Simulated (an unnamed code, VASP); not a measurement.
**Te2W in two plane-wave programs**

Aim: how closely do two programs agree when they are given the same cell, functional and k mesh? Of the first pair: The structure shown is the start of the unnamed-code relaxation below; VASP solves that cell, so the two are compared at the walk's first step.

Main program and level: unnamed code; plane waves, with VASP 6.6.1 beside it; PBE.

## Step 1: Set-up

The cell holds 3 atoms: 1 W and 2 Te. Its edges and angles: a = 4.045 Å, b = 4.045 Å, c = 31.699 Å, α = 90.0°, β = 90.0°, γ = 120.0°. Vacuum lies along c. The height across the vacuum is the one that the program set for its solve, not the one typed.

## Step 2: unnamed code: relaxation, PBE

The unnamed code runs on its default PAW (the set named soft_2) files.

The two programs are compared at the cell with which this relaxation starts, whose forces are those of its first step.

input.yaml reads:

```yaml
crystal:
  lattice:
    - [4.04490174, 0.0, 0.0]
    - [-2.02245087, 3.5029876627, 0.0]
    - [0.0, 0.0, 18.0]
  atoms:
    - { symbol: W, position: [0.3333333333, 0.6666666667, 0.5] }
    - { symbol: Te, position: [0.6666666667, 0.3333333333, 0.6097042467] }
    - { symbol: Te, position: [0.6666666667, 0.3333333333, 0.3902957533] }
  periodic: [true, true, false]
kpoints:
  mp_grid: { grid: [6, 6, 1] }
hamiltonian:
  xc: pbe
scf:
  occupations: { method: fermi_dirac, width: 0.02 }
relax:
  f_tol: 0.01
  max_steps: 80
  cell: {}
```

On the command line:

```console
$ dft run input.yaml --threads 16 --pin off --max-ram 29491MiB --backend cpu --events-out ev --progress --plain --runs-dir out
```

Numbers of over 12 decimals in the logs are rounded to 6 here.

Log:

```text
Warning: crystal.periodic: the lattice vector that does not repeat stood 0.000° off the slab's normal, 18.000 Å along it as the deck builds it. The run solves the slab on a vector along the normal, 31.699 Å long, with every atom where it was (on the deck's vector they left 14.05 Å outside them, and the widest stretch free of ions among them is 1.97 Å). A fractional position that the run reports is one of the run's ce [...]
crystal.periodic: the lattice vector that does not repeat stood 0.000° off the slab's normal, 18.000 Å along it as the deck builds it. The run solves the slab on a vector along the normal, 31.699 Å long, with every atom where it was (on the deck's vector they left 14.05 Å outside them, and the widest stretch free of ions among them is 1.97 Å). A fractional position that the run reports is one of the run's cell, which [...]
Engine: dft, aarch64-unknown-linux-gnu
Pseudopotentials: kind: paw
Pseudopotential: W, paw, valence charge 14, recommended cutoff 420 eV (normal), W.paw
Pseudopotential: Te, paw, valence charge 16, recommended cutoff 420 eV (normal), Te.paw
Functional definition: PBE
  parameter kappa = 0.804
  parameter beta = 0.066725
  exchange = pbe_x(kappa = kappa, mu = beta*pi^2/3)
  correlation = pbe_c(beta = beta)
Crystal: 3 atoms, lattice volume = 449.147 Å³
Basis set: ecut = 420 eV, 8781 PW (Γ), exchange–correlation on 60×60×432 points (8 copies of the dense FFT grid, shifted against one another)
Bands: 28, of which v1, the nominal top of the filled ones, is band 23 counted from 1 (22 counted from 0)
Symmetry: 12 space group operations
Space group: P-6m2 (ITA 187), of the structure as read, at distance tolerance 7.7e-5 Å
k-points: 7 of 36 (time reversal used)
Non-local potential: W, projectors of the file, l = 0: 3, l = 1: 2, l = 2: 2, l = 3: 1
Non-local potential: Te, projectors of the file, l = 0: 2, l = 1: 2, l = 2: 2, l = 3: 2
PAW form: soft (Blöchl's): semilocal exchange-correlation on the pseudo side does not see the compensation charge
PAW one-centre angular grid: W, 590 points (default); XC on 64 Gauss nodes
PAW one-centre angular grid: Te, 590 points (default); XC on 64 Gauss nodes
Initial density: superposition of atomic densities (neutral atoms: chi_scale 0, normalization atom), corrected by the library's trained network
Initial wavefunctions: pseudopotential atomic-orbital guess
Functional: x = pbe(κ = 0.804, μ = 0.219515), c = pbe(β = 0.066725)
SCF iter   1: F=—  HF=-24342.866752 eV  |F-HF|=—  |Δ(HF+E_count)|=         —  Δρ=1.67e-3  dr2=1.39e-2  ethr=1.77e-3  ⟨swp⟩=13.9  Hψ=1206  notcnv=0
[...]
SCF iter   4: F=—  HF=-24344.932656 eV  |F-HF|=—  |Δ(HF+E_count)|=   6.98e-5  Δρ=7.24e-6  dr2=6.13e-7  ethr=2.62e-9  ⟨swp⟩=4.1  Hψ=452  notcnv=0
SCF iter   5: F=-24344.932656 eV  HF=-24344.932656 eV  |F-HF|=4.17e-9  |Δ(HF+E_count)|=   6.30e-8  Δρ=1.23e-6  dr2=9.79e-9  ethr=3.65e-11  ⟨swp⟩=7.1  Hψ=1057  notcnv=0
SCF 6 converged in 5 iterations: F = -24344.932656 eV  dr2 = 9.79e-9
relax step   6: F+E_penalty+E_count = -24344.93265575 eV  Δ(F+E_penalty+E_count) = -1.891e-5 eV  max|allowed force component| = 9.452e-3 eV/Å  Δτ_max = 0.0005 Å  P = -0.042 N/m  Ω = 347.740 Å³  energy of the carried Pulay correction = +3.487e-3 eV  fix = [c, alpha, beta]  reactions: c -0.000 N/m  (5 SCF iters, dr2 threshold 1.68e-8 eV, accepted)
[...]
relax step   7: F+E_penalty+E_count = -24344.93023849 eV  Δ(F+E_penalty+E_count) = +2.417e-3 eV  max|allowed force component| = 8.706e-3 eV/Å  Δτ_max = 0.0000 Å  P = -0.055 N/m  Ω = 347.740 Å³  fix = [c, alpha, beta]  reactions: c -0.000 N/m  stress off target by 5.51e-2 N/m on what of the cell is left free  SCF on the basis re-selected at this cell (its energy is not comparable with the rows above)  (8 SCF iters)
[...]
relax step   8: F+E_penalty+E_count = -24344.93026390 eV  Δ(F+E_penalty+E_count) = -2.541e-5 eV  max|allowed force component| = 6.644e-5 eV/Å  Δτ_max = 0.0001 Å  P = -0.002 N/m  Ω = 347.503 Å³  energy of the carried Pulay correction = +1.090e-5 eV  fix = [c, alpha, beta]  reactions: c -0.000 N/m  (5 SCF iters, dr2 threshold 3.90e-9 eV, accepted)
[...]
relax step   9: F+E_penalty+E_count = -24344.93025446 eV  Δ(F+E_penalty+E_count) = +9.442e-6 eV  max|allowed force component| = 7.364e-5 eV/Å  Δτ_max = 0.0000 Å  P = -0.002 N/m  Ω = 347.503 Å³  fix = [c, alpha, beta]  reactions: c -0.000 N/m  stress off target by 2.10e-3 N/m on what of the cell is left free  SCF on the basis re-selected at this cell (its energy is not comparable with the rows above)  (5 SCF iters)
basis re-selected at this cell: Δ(F+E_penalty+E_count) = +9.442e-6 eV, ΔP = -0.000 N/m vs the last step (what re-selecting the basis moved, of the pressure what is left beyond the Pulay correction that the steps carried, after the strain that the cell walked since its last selection, with what the two solves' SCF thresholds leave and, on support functions, any second-order correction that the steps lacked; it is no m [...]
SCF converged after 5 iterations
Free energy (F): -24344.930254 eV
Harris-Foulkes:  -24344.930254 eV  (|F-HF|=8.37e-11)
Internal energy: -24344.930254 eV  (E = F + TS)
E sigma→0 (E₀):  -24344.930254 eV
Fermi energy:    -4.146444 eV
--- Per-component energies (eV) ---
  E_band       = -1405.525213
  E_kinetic    = 811.707244
  E_local      = -109330.613302  (includes V_loc(G=0)·N_el)
  E_nonlocal   = -618.348879
  E_hartree    = 54532.626713
  E_xc         = -515.123050
  E_vxc        = -446.631165  (∫ρ·V_xc dr)
  E_paw        = -17888.444493  (= ΣΔE_a)
  E_vpaw       = -886.892126  (= ΣTr[D̂ρ^β])
  E_aug_tail   = -0.000426  (compensation charges beyond the density's cutoff)
  E_ewald      = 48663.265938
  E_smearing   = -0.000000  (= −TS)
  E_closure    = 0.000000  (closes the sum)
  Σ components = -24344.930254   (vs F -24344.930254, Δ=0.00e0)
--- Forces (eV/Å), atoms counted from 1 ---
  atom   1  W     -0.00000000    -0.00000000    -0.00000000
  atom   2  Te     0.00000000     0.00000000    -0.00007364
  atom   3  Te     0.00000000     0.00000000     0.00007364
  max |Σ_I F_I| component: 7.86e-17 eV/Å
--- 2D stress c σ (N/m, compression-positive) ---
       -0.002095      -0.000000       0.000000
        0.000000      -0.002095       0.000000
        0.000000       0.000000      -0.000000
  P = ½ c Tr σ = -0.0021 N/m
--- Relaxed structure (7 steps of the walk, 7 accepted, 2 SCFs on fresh bases) ---
  F+E_penalty+E_count = -24344.93025446 eV   max|allowed force component| = 7.364e-5 eV/Å   (the final SCF, on the basis selected at the relaxed cell)
  cell:  # Å, volume = 347.5031 Å³
    - [3.557896, 1.802283562461421e-17, 0]
    - [-1.778948, 3.081228, 0]
    - [0, 0, 31.698706]
  atoms:
    - { symbol: W, position: [0.333333, 0.666667, 0.283923] }
    - { symbol: Te, position: [0.666667, 0.333333, 0.341157] }
    - { symbol: Te, position: [0.666667, 0.333333, 0.226690] }
```

Elapsed: 8 s, on 16 threads of Arm Neoverse V2, shared host; peak memory 0.87 GiB.

## Step 3: VASP: single point, PBE, start cell, pair 1

The same cell, functional, mesh and smearing now go to VASP, with its own data sets.

Lines of VASP's logs that name or quote its potential files are left out.

INCAR reads:

```
SYSTEM = Te2W
PREC = Accurate
ENCUT = 520
EDIFF = 1E-06
NELM = 120
ISMEAR = -1
SIGMA = 0.02
LREAL = .FALSE.
ALGO = Normal
GGA = PE
NBANDS = 15
LASPH = .TRUE.
LORBIT = 11
LWAVE = .FALSE.
LCHARG = .FALSE.
ISIF = 2
LDIPOL = .TRUE.
IDIPOL = 3
DIPOL = 0.5 0.5 0.284
LVHAR = .TRUE.
GGA_COMPAT = .FALSE.
EFERMI = MIDGAP
NELMDL = -8
```

POSCAR reads:

```
Te2W
1.0
    4.0449020000      0.0000000000      0.0000000000
   -2.0224510000      3.5029880000      0.0000000000
    0.0000000000      0.0000000000     31.6987060000
W Te
1 2
Direct
    0.3333332858      0.6666665715      0.2839232617
    0.6666667142      0.3333334285      0.3462184229
    0.6666667142      0.3333334285      0.2216281005
```

KPOINTS reads:

```
Automatic mesh
0
Gamma
6 6 1
0 0 0
```

Potentials, in the order of the species: W and Te (PBE family, release 64).

On the command line:

```console
$ mpirun -np 1 vasp_std
```

Log:

```text
[banner, memory and clock lines left out]
running    1 mpi-ranks, on    1 nodes
 distrk:  each k-point on    1 cores,    1 groups
 distr:  one band on    1 cores,    1 groups

 POSCAR found type information on POSCAR W Te
 POSCAR found :  2 types and       3 ions
 LDA part: xc-table for (Slater+PW92), standard interpolation
 POSCAR, INCAR and KPOINTS ok, starting setup
 FFT: planning ... GRIDC
 FFT: planning ... GRID_SOFT
 FFT: planning ... GRID
 WAVECAR not read
 entering main loop
       N       E                     dE             d eps       ncg     rms          rms(c)
DAV:   1     0.103902514928E+03    0.10390E+03   -0.46594E+03   210   0.775E+02
DAV:   2    -0.344956620670E+01   -0.10735E+03   -0.10180E+03   360   0.120E+02
DAV:   3    -0.183756659473E+02   -0.14926E+02   -0.14718E+02   308   0.538E+01
DAV:   4    -0.188761541024E+02   -0.50049E+00   -0.49409E+00   274   0.129E+01
DAV:   5    -0.188896743149E+02   -0.13520E-01   -0.13513E-01   276   0.223E+00
DAV:   6    -0.188901500003E+02   -0.47569E-03   -0.47568E-03   320   0.373E-01
DAV:   7    -0.188901535486E+02   -0.35483E-05   -0.35483E-05   305   0.322E-02
DAV:   8    -0.188901536171E+02   -0.68450E-07   -0.68300E-07   255   0.434E-03    0.107E+01
DAV:   9    -0.183817090129E+02    0.50844E+00   -0.64188E+00   292   0.152E+01    0.722E+00
DAV:  10    -0.175899438485E+02    0.79177E+00   -0.40763E+00   285   0.137E+01    0.416E+00
DAV:  11    -0.173583037582E+02    0.23164E+00   -0.46452E-01   273   0.424E+00    0.919E-01
DAV:  12    -0.173504215329E+02    0.78822E-02   -0.95097E-02   280   0.165E+00    0.462E-01
DAV:  13    -0.173487651875E+02    0.16563E-02   -0.58033E-03   266   0.552E-01    0.271E-01
DAV:  14    -0.173471073991E+02    0.16578E-02   -0.27788E-03   273   0.363E-01    0.121E-01
[...]
DAV:  20    -0.173471707314E+02   -0.11911E-03   -0.17250E-05   231   0.164E-02    0.689E-03
DAV:  21    -0.173471898405E+02   -0.19109E-04   -0.15151E-06   250   0.609E-03    0.424E-03
DAV:  22    -0.173472179892E+02   -0.28149E-04   -0.16237E-06   207   0.539E-03    0.245E-03
DAV:  23    -0.173472238645E+02   -0.58753E-05   -0.12778E-07   210   0.233E-03    0.174E-03
DAV:  24    -0.173472329417E+02   -0.90772E-05   -0.18441E-07   183   0.146E-03    0.219E-04
DAV:  25    -0.173472347969E+02   -0.18552E-05   -0.50373E-08   196   0.666E-04    0.391E-04
DAV:  26    -0.173472362963E+02   -0.14994E-05   -0.16906E-08   175   0.448E-04    0.201E-04
DAV:  27    -0.173472369021E+02   -0.60575E-06   -0.15293E-08   196   0.570E-04
   1 F= -.17347237E+02 E0= -.17347237E+02  d E =-.133337E-06
```

(Part 1 of 2 ends here.)

[Lines on the potential files, build, host, timing and source positions are cut from VASP's logs without a mark.]

[Logs are printed without paths, hosts, clocks, repeated set-up lines and the standing remarks that a program may print on its own settings, such as how far it seeks lower states.]

[Hosts, paths, dates, database ids (printed as entryN), source tags and the programs' standing remarks are cut or masked in the printed files.]

[VASP runs that did not converge can be left out without a line of their own.]
